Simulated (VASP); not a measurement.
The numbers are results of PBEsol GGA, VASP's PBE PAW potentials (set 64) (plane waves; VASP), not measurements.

Input for VASP

File KPOINTS:
```
Automatic mesh
0
Gamma
6 9 9
0 0 0
```

POSCAR:
```
C
1
    3.5206789321     0.0000000000     0.0000000000
    0.0000000000     2.4900157047     0.0000000000
    0.0000000000     0.0000000000     2.5352887175
C
4
Direct
  0.0000000000   0.0000000000   0.0000000000
  0.2500000000   0.0000000000   0.5000000000
  0.5000000000   0.5000000000   0.5000000000
  0.7500000000   0.5000000000   0.0000000000
```

### INCAR
```
! general
SYSTEM             =C
PREC               =Accurate
ENCUT              =620   ! plane-wave cut-off (eV)
LREAL              =.FALSE.   ! projection in real space or not
LASPH              =.TRUE.   ! aspherical one-centre terms

! electronic loop
EDIFF              =1E-6   ! SCF stop (eV)
NELM               =100   ! most electronic steps
ALGO               =Normal   ! blocked Davidson

! smearing
ISMEAR             =0   ! Gaussian
SIGMA              =0.05   ! width (eV)

! functional
GGA                =PS   ! PBEsol

! ions
IBRION             =2   ! conjugate gradients
NSW                =30   ! most ionic steps
ISIF               =3   ! ions, shape and volume
EDIFFG             =-0.01   ! ionic stop

! output
LWAVE              =.FALSE.
LCHARG             =.FALSE.

! other
LATTICE_CONSTRAINTS=.FALSE. .FALSE. .TRUE.
```

POTCAR, in this order: C (PBE.64 set). Program: vasp_std.

The run wrote:

File OSZICAR:
```
       N       E                     dE             d eps       ncg     rms          rms(c)
DAV:   1     0.374582938307E+02    0.37458E+02   -0.98788E+03  2400   0.153E+03
DAV:   2    -0.372416492125E+02   -0.74700E+02   -0.68986E+02  3408   0.230E+02
DAV:   3    -0.398722658128E+02   -0.26306E+01   -0.26127E+01  3088   0.415E+01
DAV:   4    -0.398968892000E+02   -0.24623E-01   -0.24591E-01  2976   0.431E+00
DAV:   5    -0.398972738543E+02   -0.38465E-03   -0.38444E-03  3024   0.494E-01    0.808E+00
DAV:   6    -0.388523440703E+02    0.10449E+01   -0.68831E-01  2640   0.662E+00    0.477E+00
DAV:   7    -0.384889892863E+02    0.36335E+00   -0.78499E-01  2728   0.723E+00    0.996E-01
DAV:   8    -0.384897779678E+02   -0.78868E-03   -0.14185E-02  2948   0.102E+00    0.365E-02
DAV:   9    -0.384898152260E+02   -0.37258E-04   -0.12021E-04  2892   0.104E-01    0.235E-02
DAV:  10    -0.384898318125E+02   -0.16587E-04   -0.11579E-05  2920   0.360E-02    0.291E-03
DAV:  11    -0.384898314445E+02    0.36801E-06   -0.50940E-07  2040   0.609E-03
   1 F= -.38489831E+02 E0= -.38489831E+02  d E =-.384898E+02
       N       E                     dE             d eps       ncg     rms          rms(c)
DAV:   1    -0.384953069188E+02   -0.54751E-02   -0.88479E-01  2872   0.927E+00    0.550E-01
DAV:   2    -0.384904994499E+02    0.48075E-02   -0.23771E-02  2812   0.147E+00    0.345E-01
DAV:   3    -0.384874132691E+02    0.30862E-02   -0.63729E-03  2908   0.811E-01    0.345E-02
DAV:   4    -0.384874379863E+02   -0.24717E-04   -0.50290E-04  2848   0.202E-01    0.277E-02
DAV:   5    -0.384874331540E+02    0.48323E-05   -0.12212E-05  2932   0.347E-02    0.341E-03
DAV:   6    -0.384874330703E+02    0.83683E-07   -0.69493E-07  1712   0.790E-03
   2 F= -.38487433E+02 E0= -.38487433E+02  d E =0.239837E-02
       N       E                     dE             d eps       ncg     rms          rms(c)
DAV:   1    -0.384964038713E+02   -0.89707E-02   -0.27040E-01  2840   0.510E+00    0.302E-01
DAV:   2    -0.384949234701E+02    0.14804E-02   -0.73644E-03  2864   0.817E-01    0.192E-01
DAV:   3    -0.384939628290E+02    0.96064E-03   -0.19797E-03  2920   0.452E-01    0.192E-02
DAV:   4    -0.384939698557E+02   -0.70267E-05   -0.15614E-04  2872   0.113E-01    0.152E-02
DAV:   5    -0.384939672917E+02    0.25640E-05   -0.37493E-06  2828   0.192E-02    0.166E-03
DAV:   6    -0.384939673328E+02   -0.41073E-07   -0.20820E-07  1560   0.431E-03
   3 F= -.38493967E+02 E0= -.38493967E+02  d E =-.413589E-02
       N       E                     dE             d eps       ncg     rms          rms(c)
DAV:   1    -0.384932974041E+02    0.66989E-03   -0.10309E-01  2608   0.313E+00    0.650E-02
DAV:   2    -0.384933197429E+02   -0.22339E-04   -0.81386E-04  3036   0.262E-01    0.402E-02
DAV:   3    -0.384932948896E+02    0.24853E-04   -0.38699E-05  2764   0.553E-02    0.527E-03
DAV:   4    -0.384932949772E+02   -0.87669E-07   -0.85536E-07  2092   0.905E-03
   4 F= -.38493295E+02 E0= -.38493295E+02  d E =0.672356E-03
       N       E                     dE             d eps       ncg     rms          rms(c)
DAV:   1    -0.384942079360E+02   -0.91305E-03   -0.45127E-02  2584   0.207E+00    0.428E-02
DAV:   2    -0.384942170125E+02   -0.90765E-05   -0.35475E-04  3056   0.173E-01    0.269E-02
DAV:   3    -0.384942050442E+02    0.11968E-04   -0.17836E-05  2744   0.375E-02    0.358E-03
DAV:   4    -0.384942049504E+02    0.93835E-07   -0.38780E-07  1912   0.608E-03
   5 F= -.38494205E+02 E0= -.38494205E+02  d E =-.237618E-03
```

File OUTCAR:
```
------------------------ aborting loop because EDIFF is reached ----------------------------------------
  FORCE on cell =-STRESS in cart. coord.  units (eV):
  Direction    XX          YY          ZZ          XY          YZ          ZX
  --------------------------------------------------------------------------------------
  Total        1.6094288      1.7777849     -0.0064969      0.0000000      0.0000000      0.0000000
  in kB      116.8468881    129.0697900     -0.4716817      0.0000000      0.0000000      0.0000000
  external PRESSURE =      81.8149988 kB  Pullay stress =       0.0000000 kB
  volume of cell :       22.07
      direct lattice vectors                 reciprocal lattice vectors
     3.520678932  0.000000000  0.000000000     0.284036125  0.000000000  0.000000000
     0.000000000  2.490015705  0.000000000     0.000000000  0.401603893  0.000000000
     0.000000000  0.000000000  2.517309893     0.000000000  0.000000000  0.397249462
 POSITION                                       TOTAL-FORCE (eV/Angst)
 -----------------------------------------------------------------------------------
      0.00071      0.00000      0.00000         0.000704     -0.000000      0.000000
      0.87946      0.00000      1.25865        -0.000704     -0.000000     -0.000000
      1.76105      1.24501      1.25865         0.000704      0.000000      0.000000
      2.63980      1.24501      0.00000        -0.000704      0.000000     -0.000000
 -----------------------------------------------------------------------------------
    total drift:                               -0.000000     -0.000000     -0.000000
  FREE ENERGIE OF THE ION-ELECTRON SYSTEM (eV)
  ---------------------------------------------------
  free  energy   TOTEN  =       -38.4942049504 eV

  energy  without entropy=      -38.4942049504  energy(sigma->0) =      -38.49420495

 reached required accuracy - stopping structural energy minimisation
```
(Selected blocks of OUTCAR.)

### CONTCAR
```
C
   1.00000000000000
     3.5206789321000000    0.0000000000000000    0.0000000000000000
     0.0000000000000000    2.4900157047000002    0.0000000000000000
     0.0000000000000000    0.0000000000000000    2.5173098927901538
  C
     4
Direct
     0.0002027064533316    0.0000000000000000    0.0000000000000000
     0.2497972935466684    0.0000000000000000    0.5000000000000000
     0.5002027064533316    0.5000000000000000    0.5000000000000000
     0.7497972935466682    0.5000000000000000    0.0000000000000000
```

The compound is C in the diamond structure. This cell is a film held at an in-plane strain of -1 % and -1 %. Symmetry was kept, so distortions that lower it aren't found.
